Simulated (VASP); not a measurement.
Level of theory: PBEsol GGA, VASP's PBE PAW potentials (set 64) (plane waves; VASP 6.6.1).

A VASP calculation is set up with these files.

File POSCAR:
```
ZrPbO3
1
    4.1190012786     0.0000000000     0.0000000000
    0.0000000000     2.9329962314     2.9992170296
    0.0000000000    -2.9329962314     2.9992170296
Zr Pb O
1 1 3
Direct
  0.5000000000   0.5147061204   0.5147061204
  0.0000000000   0.9858197282   0.9858197282
  0.5000000000   0.0252412960   0.5416882959
  0.5000000000   0.5416882959   0.0252412960
  0.0000000000   0.5395345596   0.5395345596
```

### KPOINTS
```
Automatic mesh
0
Gamma
6 6 6
0 0 0
```

**INCAR**
```
# general
SYSTEM    =  ZrPbO3
PREC      =  Accurate
ENCUT     =  520   # plane-wave cut-off (eV)
LREAL     =  .FALSE.
LASPH     =  .TRUE.   # aspherical one-centre terms

# electronic loop
EDIFF     =  1E-7
NELM      =  100
ALGO      =  Normal
LMAXMIX   =  4

# smearing
ISMEAR    =  0   # Gaussian
SIGMA     =  0.01

# functional
GGA       =  PS   # PBEsol

# ions
ISIF      =  2   # forces and stress, cell fixed

# output
LWAVE     =  .FALSE.
LCHARG    =  .FALSE.

# other
LCALCPOL  =  .TRUE.
DIPOL     =  0.123 0.137 0.151
```

POTCAR, in this order: Zr_sv Pb_d O (PBE.64 set). Program: vasp_std.

Output of the run:

**OSZICAR**
```
       N       E                     dE             d eps       ncg     rms          rms(c)
DAV:   1     0.547494299329E+03    0.54749E+03   -0.23188E+04  2704   0.190E+03
DAV:   2     0.162597591418E+02   -0.53123E+03   -0.51740E+03  3094   0.526E+02
DAV:   3    -0.448430541052E+02   -0.61103E+02   -0.58810E+02  3730   0.179E+02
DAV:   4    -0.487146340108E+02   -0.38716E+01   -0.38648E+01  4512   0.372E+01
DAV:   5    -0.488466694939E+02   -0.13204E+00   -0.13198E+00  3850   0.539E+00    0.310E+01
DAV:   6    -0.414075552898E+02    0.74391E+01   -0.48037E+01  3664   0.455E+01    0.136E+01
DAV:   7    -0.412431271824E+02    0.16443E+00   -0.37381E+00  3490   0.120E+01    0.853E+00
DAV:   8    -0.411819354405E+02    0.61192E-01   -0.44862E-01  4044   0.607E+00    0.833E-01
DAV:   9    -0.411751995093E+02    0.67359E-02   -0.95527E-02  4066   0.230E+00    0.386E-01
DAV:  10    -0.411756955175E+02   -0.49601E-03   -0.86937E-03  3930   0.907E-01    0.242E-01
DAV:  11    -0.411757191568E+02   -0.23639E-04   -0.20158E-03  3900   0.392E-01    0.361E-02
DAV:  12    -0.411757073068E+02    0.11850E-04   -0.20011E-04  3740   0.135E-01    0.165E-02
DAV:  13    -0.411757064776E+02    0.82922E-06   -0.23355E-05  3968   0.397E-02    0.116E-02
DAV:  14    -0.411757071719E+02   -0.69430E-06   -0.43182E-06  3746   0.203E-02    0.471E-03
DAV:  15    -0.411757069763E+02    0.19558E-06   -0.47782E-07  3192   0.837E-03    0.149E-03
DAV:  16    -0.411757068335E+02    0.14279E-06   -0.13829E-07  1942   0.358E-03    0.231E-04
DAV:  17    -0.411757068356E+02   -0.20364E-08   -0.40026E-08  1630   0.255E-03
   1 F= -.41175707E+02 E0= -.41175707E+02  d E =-.217964E-79
```

OUTCAR:
```
------------------------ aborting loop because EDIFF is reached ----------------------------------------
  FORCE on cell =-STRESS in cart. coord.  units (eV):
  Direction    XX          YY          ZZ          XY          YZ          ZX
  --------------------------------------------------------------------------------------
  Total       -0.2403112     -0.9990830     -2.1337085      0.0000000      0.0000000      0.0000000
  in kB       -5.3130422    -22.0887334    -47.1741795      0.0000000      0.0000000      0.0000000
  external PRESSURE =     -24.8586517 kB  Pullay stress =       0.0000000 kB
  volume of cell :       72.47
      direct lattice vectors                 reciprocal lattice vectors
     4.119001279  0.000000000  0.000000000     0.242777298  0.000000000  0.000000000
     0.000000000  2.932996231  2.999217030     0.000000000  0.170474137  0.166710176
     0.000000000 -2.932996231  2.999217030     0.000000000 -0.170474137  0.166710176
 POSITION                                       TOTAL-FORCE (eV/Angst)
 -----------------------------------------------------------------------------------
      2.05950      0.00000      3.08743         0.000000      0.000000     -0.063279
      0.00000      0.00000      5.91337         0.000000      0.000000     -0.557004
      2.05950     -1.51474      1.70034         0.000000     -0.112301      0.146664
      2.05950      1.51474      1.70034         0.000000      0.112301      0.146664
      0.00000      0.00000      3.23636         0.000000      0.000000      0.326956
 -----------------------------------------------------------------------------------
    total drift:                                0.000000     -0.000001     -0.000657
  FREE ENERGIE OF THE ION-ELECTRON SYSTEM (eV)
  ---------------------------------------------------
  free  energy   TOTEN  =       -41.1757068356 eV

  energy  without entropy=      -41.1757068356  energy(sigma->0) =      -41.17570684

            Ionic dipole moment: p[ion]=(    27.13598     1.80673    37.67457 ) |e| Angst

 Total electronic dipole moment: p[elc]=(     0.00000    -0.00000    -5.39995 ) |e| Angst
```
(Selected blocks of OUTCAR.)

File OUTCAR:
```
 val. band max:        5.2120915924   @ k =   0.5000   0.0000   0.0000

 cond. band min:       7.6361528599   @ k =   0.0000   0.5000   0.0000


 Fermi energy:         5.3435734668

 k-point     1 :       0.0000    0.0000    0.0000
  band No.  band energies     occupation
      1     -41.7195      2.00000
      2     -19.9557      2.00000
      3     -19.9359      2.00000
      4     -19.9136      2.00000
      5     -11.5672      2.00000
      6     -11.1451      2.00000
      7     -11.0267      2.00000
      8     -10.3541      2.00000
      9     -10.3435      2.00000
     10     -10.3332      2.00000
     11     -10.1792      2.00000
     12     -10.1789      2.00000
     13      -0.9643      2.00000
     14       2.6212      2.00000
     15       2.6259      2.00000
     16       2.6699      2.00000
     17       4.0334      2.00000
     18       4.1788      2.00000
     19       4.1799      2.00000
     20       4.5664      2.00000
     21       4.6055      2.00000
     22       4.7540      2.00000
     23       8.8107      0.00000
     24       8.9899      0.00000
     25       9.0059      0.00000
     26      11.2716      0.00000

 k-point     2 :       0.1667    0.0000    0.0000
  band No.  band energies     occupation
      1     -41.7184      2.00000
      2     -20.0368      2.00000
      3     -19.9340      2.00000
      4     -19.9109      2.00000
      5     -11.4194      2.00000
      6     -11.0084      2.00000
      7     -11.0010      2.00000
      8     -10.3554      2.00000
      9     -10.3536      2.00000
     10     -10.3335      2.00000
     11     -10.1973      2.00000
     12     -10.1491      2.00000
     13      -1.2057      2.00000
     14       2.6074      2.00000
     15       2.6283      2.00000
     16       2.7322      2.00000
     17       3.9054      2.00000
     18       3.9978      2.00000
     19       4.0940      2.00000
     20       4.1379      2.00000
     21       4.5498      2.00000
     22       4.7218      2.00000
...
```

Unless said otherwise, spin-orbit coupling is left out, though it shifts the bands of the heavy elements here.

The structure comes from a computed database's ZrPbO3 entry (Amm2); how it stands against other phases isn't given here. It was relaxed first, which changed the volume by -5 %. The atoms were then moved halfway towards the centrosymmetric structure, as a point on a polarisation path, so this isn't the relaxed polar structure and large forces remain.
